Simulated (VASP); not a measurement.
# Bi4Te3 (Pilsenite) with LDA: from relaxation to properties, part 2 of 4

Aim: relax Bi4Te3 (Pilsenite) with LDA, compute its properties on that cell and hold them against experiment. The start is a cell from a database of measured crystal structures.

VASP 6.6.1; LDA; plane waves and PAW (Bi_d, Te).

So far. Step 2 (Full relaxation (LDA)): It ends with a largest force of 0.006 eV/Å and a pressure of 0.02 GPa. The volume lies -3.8 % from that of the database's start, which holds the thermal and zero-point expansion of its experiment. LDA is known to overbind. The relaxed cell has a = 4.413, c = 40.984 Å (conventional setting).

## (3) Second relaxation

The basis stayed that of the start cell while the cell moved. A rerun from the cell reached resets it; the error of the finite cutoff stays.

File INCAR:

```
SYSTEM = Bi4Te3
PREC = Accurate
ENCUT = 400
EDIFF = 1E-06
NELM = 100
ISMEAR = 1
SIGMA = 0.2
LREAL = .FALSE.
ALGO = Normal
GGA = CA
NBANDS = 48
LORBIT = 11
LWAVE = .FALSE.
LCHARG = .FALSE.
KPAR = 4
IBRION = 2
NSW = 60
ISIF = 3
EDIFFG = -0.01
```

File POSCAR:

```
Bi4Te3
1.0
   -4.4132704919      0.0000000000      0.0000000000
    2.2066352460     -3.8220043598      0.0000000000
    2.2066352460      1.2740014533     13.6614432553
Bi Te
4 3
Direct
    0.4289715997      0.7144857998      0.1434573995
    0.5710284003      0.2855142002      0.8565426005
    0.2929815988      0.1464907994      0.4394723981
    0.7070184012      0.8535092006      0.5605276019
    0.0000000000      0.0000000000      0.0000000000
    0.8451443763      0.4225721882      0.2677165645
    0.1548556237      0.5774278118      0.7322834355
```

File KPOINTS:

```
Automatic mesh
0
Gamma
7 7 7
0 0 0
```

Potentials, in the order of the species: Bi_d and Te (LDA family, release 64).

On the command line:

```console
> mpirun -np 4 vasp_std
```

The program printed:

```text
[... set-up lines as in an earlier step ...]
 entering main loop
       N       E                     dE             d eps       ncg     rms          rms(c)
DAV:   1     0.773081264103E+03    0.77308E+03   -0.32232E+04  4224   0.142E+03
DAV:   2     0.642950416461E+02   -0.70879E+03   -0.69027E+03  4272   0.421E+02
DAV:   3    -0.263494164280E+02   -0.90644E+02   -0.87220E+02  5200   0.170E+02
DAV:   4    -0.308653335572E+02   -0.45159E+01   -0.44697E+01  4856   0.402E+01
DAV:   5    -0.310957525882E+02   -0.23042E+00   -0.23026E+00  5912   0.865E+00    0.851E+00
DAV:   6    -0.307903395964E+02    0.30541E+00   -0.70978E-01  5208   0.646E+00    0.637E+00
DAV:   7    -0.307832817637E+02    0.70578E-02   -0.31067E-01  4664   0.278E+00    0.179E+00
DAV:   8    -0.307732189904E+02    0.10063E-01   -0.90651E-02  4888   0.125E+00    0.375E-01
DAV:   9    -0.307714683232E+02    0.17507E-02   -0.13337E-02  5048   0.586E-01    0.279E-01
DAV:  10    -0.307714655405E+02    0.27827E-05   -0.45235E-03  4728   0.304E-01    0.967E-02
DAV:  11    -0.307714522927E+02    0.13248E-04   -0.66333E-04  4896   0.125E-01    0.527E-02
DAV:  12    -0.307714510077E+02    0.12851E-05   -0.68810E-05  5008   0.434E-02    0.222E-02
DAV:  13    -0.307714514806E+02   -0.47288E-06   -0.15561E-05  5216   0.196E-02    0.903E-03
DAV:  14    -0.307714515137E+02   -0.33109E-07   -0.22390E-06  3608   0.744E-03
   1 F= -.30771452E+02 E0= -.30772853E+02  d E =-.307715E+02
 curvature:   0.00 expect dE= 0.000E+00 dE for cont linesearch  0.000E+00
 trial: gam= 0.00000 g(F)=  0.831E-05 g(S)=  0.842E-04 ort = 0.000E+00 (trialstep = 0.100E+01)
 search vector abs. value=  0.925E-04
 reached required accuracy - stopping structural energy minimisation
```

Run time: 45 s. Hardware: 4 MPI ranks of AMD EPYC 9R45, shared host; peak memory 1.5 GiB.

Parts of OUTCAR (step 3):

```text
  LATTYP: Found a trigonal (rhomboedric) cell.
 ALAT       =    13.8970266831
 COS(alpha) =     0.9495748366

The static configuration has the point symmetry D_3d.

 Found     44 irreducible k-points:

   ENCUT  =  400.0 eV  29.40 Ry    5.42 a.u.   7.20  7.20 22.66*2*pi/ulx,y,z

   NELECT =      78.0000    total number of electrons

 E-fermi :   6.7541

 k-point     1 :       0.0000    0.0000    0.0000
  band No.  band energies     occupation
    ...
     35       5.1150      2.00000
     36       5.1150      2.00000
     37       6.0215      2.00000
     38       6.0215      2.00000
     39       6.2586      2.00256
     40       7.2097     -0.00590
     41       7.2097     -0.00590
     42       7.5192     -0.00000
     43       7.6092     -0.00000
     44       7.8088     -0.00000
    ...

 k-point     2 :       0.1429    0.0000   -0.0000
  band No.  band energies     occupation
    ...
     35       5.1530      2.00000
     36       5.1751      2.00000
     37       5.8096      2.00000
     38       5.8642      2.00000
     39       6.3280      2.01025
     40       7.1388     -0.02032
     41       7.2478     -0.00267
     42       7.8362     -0.00000
     43       8.2618     -0.00000
     44       8.4941     -0.00000
    ...

  Total       -0.0674997     -0.0674997     -0.0557135      0.0000000     -0.0000000     -0.0000000
  in kB       -0.4693144     -0.4693144     -0.3873668      0.0000000     -0.0000000     -0.0000000
  external PRESSURE =      -0.4419985 kB  Pullay stress =       0.0000000 kB

 POSITION                                       TOTAL-FORCE (eV/Angst)
 -----------------------------------------------------------------------------------
     -0.00000     -2.54800      1.95984         0.000000      0.000000      0.003187
      0.00000     -0.00000     11.70161        -0.000000     -0.000000     -0.003187
     -0.00000     -0.00000      6.00383         0.000000      0.000000      0.006342
      0.00000     -2.54800      7.65762        -0.000000     -0.000000     -0.006342
      0.00000      0.00000      0.00000        -0.000000      0.000000      0.000000
     -2.20664     -1.27400      3.65739        -0.000000     -0.000000     -0.005982
      2.20664     -1.27400     10.00405         0.000000      0.000000      0.005982
 -----------------------------------------------------------------------------------
    total drift:                                0.000000     -0.000000      0.000000

  FREE ENERGIE OF THE ION-ELECTRON SYSTEM (eV)
  ---------------------------------------------------
  free  energy   TOTEN  =       -30.7714515137 eV

  energy  without entropy=      -30.7756569019  energy(sigma->0) =      -30.77285331

 total charge
# of ion       s       p       d       tot
------------------------------------------
    1        1.595   1.180   9.943  12.718
    2        1.595   1.180   9.943  12.718
    3        1.536   1.370   9.915  12.821
    4        1.536   1.370   9.915  12.821
    5        1.400   1.967   0.028   3.395
    6        1.415   1.919   0.033   3.366
    7        1.415   1.919   0.033   3.366
--------------------------------------------------
tot         10.492  10.906  39.808  61.207

[... 5 parts as in an earlier step ...]

[... 7 further parts left out ...]
```

CONTCAR:

```
Bi4Te3
   1.00000000000000
    -4.4132704918999996    0.0000000000000000    0.0000000000000000
     2.2066352459999998   -3.8220043598000002    0.0000000000000000
     2.2066352459999998    1.2740014532999999   13.6614432553000000
  Bi              Te
     4     3
Direct
     0.4289715996999988    0.7144857998000020    0.1434573995000008
     0.5710284003000012    0.2855142001999980    0.8565426004999992
     0.2929815987999973    0.1464907993999987    0.4394723981000013
     0.7070184012000027    0.8535092006000013    0.5605276018999987
     0.0000000000000000    0.0000000000000000    0.0000000000000000
     0.8451443762999986    0.4225721882000002    0.2677165644999988
     0.1548556237000014    0.5774278117999998    0.7322834355000012
```

Little changed from the start: no atom moved by 0.005 Å and no cell edge by 0.1 %.

Numbers from this step:

| Property | Result |
| --- | --- |
| energy at zero smearing | -30.77 eV |
| pressure | -0.04420 GPa |
| SCF cycles over all ionic steps | 14 |

It ends with a largest force of 0.006 eV/Å and a pressure of -0.04 GPa. The volume moved by under 0.01 %: the run met its threshold at the first step.

## (4) Single point with fields (LDA)

A single point on the relaxed cell gives a clean self-consistent state, with density, ELF and potential written out.

Edit INCAR of step 3 so:

```diff
@@ -13,7 +13,5 @@
 LWAVE = .FALSE.
-LCHARG = .FALSE.
-KPAR = 4
-IBRION = 2
-NSW = 60
-ISIF = 3
-EDIFFG = -0.01
+LCHARG = .TRUE.
+ISIF = 2
+LELF = .TRUE.
+LVHAR = .TRUE.
```

POSCAR is that of step 3.

KPOINTS is that of step 3.

On the command line:

```console
> mpirun -np 4 vasp_std
```

The program printed:

```text
[banner, memory and clock lines left out]
running    4 mpi-ranks, on    1 nodes
 distrk:  each k-point on    4 cores,    1 groups
 distr:  one band on    1 cores,    4 groups

 POSCAR found type information on POSCAR BiTe
 POSCAR found :  2 types and       7 ions
 LDA part: xc-table for (Slater(with rela. corr.)+CA(PZ))
 , standard interpolation
 POSCAR, INCAR and KPOINTS ok, starting setup
 FFT: planning ... GRIDC
 FFT: planning ... GRID_SOFT
 FFT: planning ... GRID
 WAVECAR not read
 entering main loop
       N       E                     dE             d eps       ncg     rms          rms(c)
DAV:   1     0.773081264105E+03    0.77308E+03   -0.32232E+04  4224   0.142E+03
DAV:   2     0.642950416447E+02   -0.70879E+03   -0.69027E+03  4272   0.421E+02
DAV:   3    -0.263494164288E+02   -0.90644E+02   -0.87220E+02  5200   0.170E+02
DAV:   4    -0.308653335580E+02   -0.45159E+01   -0.44697E+01  4856   0.402E+01
DAV:   5    -0.310957525890E+02   -0.23042E+00   -0.23026E+00  5912   0.865E+00    0.851E+00
DAV:   6    -0.307903395971E+02    0.30541E+00   -0.70978E-01  5208   0.646E+00    0.637E+00
DAV:   7    -0.307832817646E+02    0.70578E-02   -0.31067E-01  4664   0.278E+00    0.179E+00
DAV:   8    -0.307732189914E+02    0.10063E-01   -0.90651E-02  4888   0.125E+00    0.375E-01
DAV:   9    -0.307714683242E+02    0.17507E-02   -0.13337E-02  5048   0.586E-01    0.279E-01
DAV:  10    -0.307714655416E+02    0.27826E-05   -0.45235E-03  4728   0.304E-01    0.967E-02
DAV:  11    -0.307714522935E+02    0.13248E-04   -0.66333E-04  4896   0.125E-01    0.527E-02
DAV:  12    -0.307714510087E+02    0.12848E-05   -0.68810E-05  5008   0.434E-02    0.222E-02
DAV:  13    -0.307714514814E+02   -0.47271E-06   -0.15561E-05  5216   0.196E-02    0.903E-03
DAV:  14    -0.307714515143E+02   -0.32960E-07   -0.22390E-06  3608   0.744E-03
   1 F= -.30771452E+02 E0= -.30772853E+02  d E =0.420539E-02
```

It took 49 s on 4 MPI ranks; peak memory 0.83 GiB.

From OUTCAR (step 4):

```text
The static configuration has the point symmetry D_3d.

 Found     44 irreducible k-points:

   NELECT =      78.0000    total number of electrons

 E-fermi :   6.7541

  Total       -0.0674997     -0.0674997     -0.0557135      0.0000000     -0.0000000     -0.0000000
  in kB       -0.4693145     -0.4693145     -0.3873670      0.0000000     -0.0000000     -0.0000000
  external PRESSURE =      -0.4419987 kB  Pullay stress =       0.0000000 kB

  FREE ENERGIE OF THE ION-ELECTRON SYSTEM (eV)
  ---------------------------------------------------
  free  energy   TOTEN  =       -30.7714515143 eV

  energy  without entropy=      -30.7756569026  energy(sigma->0) =      -30.77285331

[... 17 parts as in an earlier step ...]
```

This step gave:

| Quantity | Value |
| --- | --- |
| electronic steps | 14 |

Valence electrons inside each PAW sphere by angular momentum. Sphere charges, by row:

| atom | s (e) | p (e) | d (e) | tot (e) |
| --- | --- | --- | --- | --- |
| Bi1 | 1.595 | 1.18 | 9.943 | 12.72 |
| Bi2 | 1.595 | 1.18 | 9.943 | 12.72 |
| Bi3 | 1.536 | 1.37 | 9.915 | 12.82 |
| Bi4 | 1.536 | 1.37 | 9.915 | 12.82 |
| Te5 | 1.4 | 1.967 | 0.028 | 3.395 |
| Te6 | 1.415 | 1.919 | 0.033 | 3.366 |
| Te7 | 1.415 | 1.919 | 0.033 | 3.366 |

Electrostatic potential energy in the ac plane of the conventional cell at fractional y = 0.000, with atoms of Bi and Te within 0.2 Å of it. With pseudopotentials it is smooth inside the atoms' cores, unlike the true potential.

Values in eV, 24 rows by 14 columns, each cell a mean:
```
-38 -32 -17  -4   0   1   1   1   1   1  -1  -9 -25 -36
  3   3   3   2   1  -1  -2  -2  -2   0   1   3   3   3
 -4  -2   1   2   2   1   1   0   1   2   2   1   0  -3
-76 -68 -41 -11  -1   2   3   3   2   1  -4 -23 -56 -74
 -1   0   1   2   1   0  -1  -1  -1   1   2   2   1  -1
  3   3   3   3   2   1   0  -1   0   1   2   3   3   3
-60 -54 -33 -10  -1   1   1   1   1   0  -4 -19 -45 -58
-25 -20 -10  -2   1   1   1   0   1   1   0  -5 -15 -23
  4   3   3   2   1   0  -1  -2  -1   1   2   3   3   4
-34 -28 -15  -3   0   0  -1  -1   0   0  -1  -8 -22 -32
-50 -44 -26  -6   0   2   3   3   3   2  -1 -14 -36 -48
  4   3   3   2   1   0  -2  -2  -1   0   2   3   3   4
  3   3   3   2   1   0  -1  -2  -1   0   2   3   3   3
-58 -53 -32  -8   0   2   3   3   3   2  -2 -18 -44 -57
-25 -20  -9  -2   0   0  -1  -1  -1   0   0  -4 -14 -23
  4   3   3   3   1   0  -1  -1  -1   1   2   3   3   4
-34 -29 -15  -4   0   1   1   1   1   1  -1  -8 -22 -32
-51 -46 -28  -8  -1   1   1   1   1   0  -3 -16 -38 -50
  3   3   3   3   2   1   0   0   0   2   3   3   3   3
 -6  -3   0   1   1   0  -1  -1  -1   0   1   1  -2  -5
-75 -68 -40 -11  -1   2   3   3   2   1  -4 -23 -55 -73
  0   1   2   2   2   1   0   0   0   1   2   2   2   1
  3   3   3   2   1  -1  -2  -2  -2   0   1   2   3   3
-46 -41 -24  -6   0   1   1   1   1   1  -2 -13 -33 -44
```
Columns run along a (4.4 Å; values clipped at the 3rd and 97th percentile), rows up along c (41.0 Å), edges of the conventional cell, whose origin can differ from the input's. Atoms in or near the plane, at fractional coordinates: Bi at (0.00, 0.71), Bi at (0.00, 0.29), Bi at (0.00, 0.15), Bi at (0.00, 0.85), Te at (0.00, 0.00), Te at (0.00, 0.42), Te at (0.00, 0.58).

ELF in the ac plane of the conventional cell at fractional y = 0.000, with atoms of Bi and Te within 0.2 Å of it. It is the smooth field of the valence electrons, not physical close to the nuclei.

Values, 24 rows by 14 columns, each cell a mean:
```
0.68 0.69 0.66 0.56 0.43 0.29 0.22 0.21 0.24 0.35 0.49 0.61 0.68 0.69
0.05 0.06 0.10 0.19 0.32 0.43 0.49 0.50 0.47 0.38 0.26 0.14 0.08 0.06
0.30 0.28 0.25 0.26 0.33 0.43 0.51 0.53 0.48 0.38 0.29 0.25 0.26 0.29
0.37 0.39 0.50 0.48 0.40 0.29 0.20 0.18 0.24 0.35 0.43 0.51 0.46 0.36
0.22 0.22 0.24 0.28 0.32 0.35 0.37 0.37 0.36 0.34 0.30 0.25 0.23 0.22
0.08 0.09 0.12 0.21 0.34 0.46 0.53 0.54 0.50 0.41 0.28 0.17 0.10 0.08
0.40 0.37 0.44 0.42 0.36 0.34 0.34 0.34 0.34 0.35 0.38 0.45 0.41 0.37
0.33 0.34 0.34 0.33 0.36 0.43 0.49 0.51 0.47 0.40 0.34 0.33 0.34 0.34
0.05 0.06 0.10 0.18 0.30 0.41 0.47 0.48 0.45 0.37 0.25 0.13 0.07 0.05
0.63 0.64 0.62 0.55 0.43 0.32 0.26 0.26 0.28 0.37 0.49 0.59 0.64 0.64
0.75 0.77 0.75 0.65 0.47 0.26 0.16 0.14 0.19 0.35 0.56 0.70 0.77 0.76
0.10 0.10 0.12 0.20 0.31 0.40 0.44 0.45 0.43 0.37 0.26 0.16 0.10 0.10
0.16 0.14 0.14 0.20 0.30 0.38 0.42 0.43 0.41 0.35 0.25 0.17 0.14 0.15
0.75 0.79 0.80 0.71 0.52 0.28 0.14 0.12 0.19 0.38 0.61 0.76 0.80 0.77
0.59 0.58 0.55 0.48 0.39 0.31 0.28 0.28 0.29 0.34 0.43 0.52 0.57 0.58
0.04 0.05 0.10 0.19 0.33 0.45 0.51 0.53 0.49 0.40 0.27 0.14 0.07 0.05
0.36 0.36 0.37 0.34 0.34 0.39 0.43 0.44 0.41 0.36 0.34 0.36 0.37 0.36
0.39 0.37 0.42 0.40 0.38 0.38 0.40 0.41 0.39 0.38 0.38 0.42 0.40 0.36
0.06 0.07 0.11 0.19 0.31 0.42 0.48 0.50 0.46 0.38 0.25 0.14 0.08 0.06
0.26 0.26 0.27 0.31 0.35 0.37 0.37 0.38 0.37 0.36 0.33 0.29 0.27 0.26
0.38 0.39 0.51 0.48 0.38 0.27 0.18 0.16 0.21 0.33 0.43 0.51 0.46 0.36
0.24 0.22 0.21 0.25 0.35 0.48 0.57 0.59 0.53 0.42 0.29 0.22 0.21 0.23
0.08 0.08 0.11 0.18 0.29 0.40 0.45 0.46 0.43 0.35 0.24 0.14 0.09 0.08
0.70 0.73 0.72 0.63 0.48 0.30 0.20 0.18 0.23 0.38 0.55 0.68 0.73 0.72
```
Columns run along a (4.4 Å), rows up along c (41.0 Å), edges of the conventional cell, whose origin can differ from the input's. Atoms in or near the plane, at fractional coordinates: Bi at (0.00, 0.71), Bi at (0.00, 0.29), Bi at (0.00, 0.15), Bi at (0.00, 0.85), Te at (0.00, 0.00), Te at (0.00, 0.42), Te at (0.00, 0.58).

Valence density in the ac plane of the conventional cell at fractional y = 0.000, with atoms of Bi and Te within 0.2 Å of it. It is the smooth field of the valence electrons, not physical close to the nuclei.

Ten steps, logarithmic in the rise over the least value, from '0' (0.03 × 1e0 e/Å³) to '9' (5.78 × 1e0 e/Å³), each cell a mean:
```
33332211122333
00012233321000
33211222221223
99743111123589
22212223222122
00011222221100
98642221223579
66432222222356
00011233221000
33332222223333
23432110113343
00012233321100
00012233321100
23432110123442
33332222222333
00011233221000
77532222222467
98642222223578
00011222221000
33222223222223
99743111123589
22111222221112
00012233321100
23432211123343
```
Columns run along a (4.4 Å), rows up along c (41.0 Å), edges of the conventional cell, whose origin can differ from the input's. Atoms in or near the plane, at fractional coordinates: Bi at (0.00, 0.71), Bi at (0.00, 0.29), Bi at (0.00, 0.15), Bi at (0.00, 0.85), Te at (0.00, 0.00), Te at (0.00, 0.42), Te at (0.00, 0.58).

In this run the pressure is -0.04 GPa, small enough to go on.

(Continued in part 3 of 4.)

[Lines on the potential files, build, host, timing and source positions are cut from VASP's logs without a mark.]

[Logs are printed without paths, hosts, clocks, repeated set-up lines and the standing remarks that a program may print on its own settings, such as how far it seeks lower states.]

[Hosts, paths, dates, database ids (printed as entryN), source tags and the programs' standing remarks are cut or masked in the printed files.]

[A measured line is paired with the nearest computed mode of its activity, which favours agreement.]

[In band tables of VASP the shares of atoms and orbitals are scaled to a sum of 1 inside the atoms' spheres.]
